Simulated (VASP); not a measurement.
Level of theory: PBE GGA, VASP's PBE PAW potentials (set 64) (plane waves; VASP 6.6.1).

Input for VASP

**POSCAR**
```
Mg2Ge
1.0
  0.0000000000   2.8889511348   2.8889511348
  2.8889511348   0.0000000000   2.8889511348
  2.8889511348   2.8889511348   0.0000000000
Mg Ge
2 1
Direct
  0.2500000000   0.2500000000   0.2500000000
  0.7500000000   0.7500000000   0.7500000000
  0.0000000000   0.0000000000   1.0000000000
```

KPOINTS:
```
Automatic mesh
0
Gamma
9 9 9
0 0 0
```

### INCAR
```
ALGO = Normal
EDIFF = 1E-6
EDIFFG = -0.02
ENCUT = 500
GGA = PE
IBRION = 2
ISIF = 3
ISMEAR = 1
LASPH = T
LCHARG = F
LMAXMIX = 4
LREAL = F
LWAVE = F
NELM = 100
NSW = 40
PREC = Accurate
PSTRESS = 300
SIGMA = 0.1
SYSTEM = Mg2Ge
```

POTCAR, in this order: Mg Ge_d (PBE.64 set). Program: vasp_std.

What VASP printed:

**OSZICAR**
```
       N       E                     dE             d eps       ncg     rms          rms(c)
DAV:   1     0.845744463217E+02    0.84574E+02   -0.91649E+03   980   0.255E+03
DAV:   2     0.223059718856E+01   -0.82344E+02   -0.79241E+02   940   0.452E+02
DAV:   3    -0.736275901034E+01   -0.95934E+01   -0.93655E+01  1095   0.998E+01
DAV:   4    -0.758816036719E+01   -0.22540E+00   -0.22532E+00  1070   0.164E+01
DAV:   5    -0.759280454373E+01   -0.46442E-02   -0.46440E-02  1103   0.254E+00    0.394E+00
DAV:   6    -0.719424976920E+01    0.39855E+00   -0.45090E-01  1115   0.440E+00    0.220E+00
DAV:   7    -0.708312114778E+01    0.11113E+00   -0.29771E-01  1090   0.396E+00    0.500E-01
DAV:   8    -0.708255056477E+01    0.57058E-03   -0.15653E-02  1115   0.213E+00    0.147E-01
DAV:   9    -0.708252353757E+01    0.27027E-04   -0.85503E-04  1120   0.497E-01    0.453E-02
DAV:  10    -0.708249471352E+01    0.28824E-04   -0.10232E-04  1130   0.148E-01    0.733E-03
DAV:  11    -0.708249640468E+01   -0.16912E-05   -0.13955E-05  1105   0.590E-02    0.530E-03
DAV:  12    -0.708249579979E+01    0.60489E-06   -0.49619E-06  1125   0.176E-02
   1 F= 0.19469533E+01 E0= 0.19470373E+01  d E =0.194695E+01
```

### OUTCAR
```
------------------------ aborting loop because EDIFF is reached ----------------------------------------
  FORCE on cell =-STRESS in cart. coord.  units (eV):
  Direction    XX          YY          ZZ          XY          YZ          ZX
  --------------------------------------------------------------------------------------
  Total        9.0136436      9.0136436      9.0136436      0.0000000      0.0000000     -0.0000000
  in kB      299.4748659    299.4748659    299.4748659      0.0000000      0.0000000     -0.0000000
  external PRESSURE =      -0.5251341 kB  Pullay stress =     300.0000000 kB
  volume of cell :       48.22
      direct lattice vectors                 reciprocal lattice vectors
     0.000000000  2.888951135  2.888951135    -0.173073194  0.173073194  0.173073194
     2.888951135  0.000000000  2.888951135     0.173073194 -0.173073194  0.173073194
     2.888951135  2.888951135  0.000000000     0.173073194  0.173073194 -0.173073194
  FREE ENERGIE OF THE ION-ELECTRON SYSTEM (eV)
  ---------------------------------------------------
  free  energy   TOTEN  =        -7.0824957998 eV

  energy  without entropy=       -7.0822438101  energy(sigma->0) =       -7.08241180
  enthalpy is  TOTEN    =         1.9469533396 eV   P V=        9.0294491394

 reached required accuracy - stopping structural energy minimisation
```
(Selected blocks of OUTCAR.)

The compound is Mg2Ge in the antifluorite structure. It was relaxed first under an external pressure of 30 GPa.
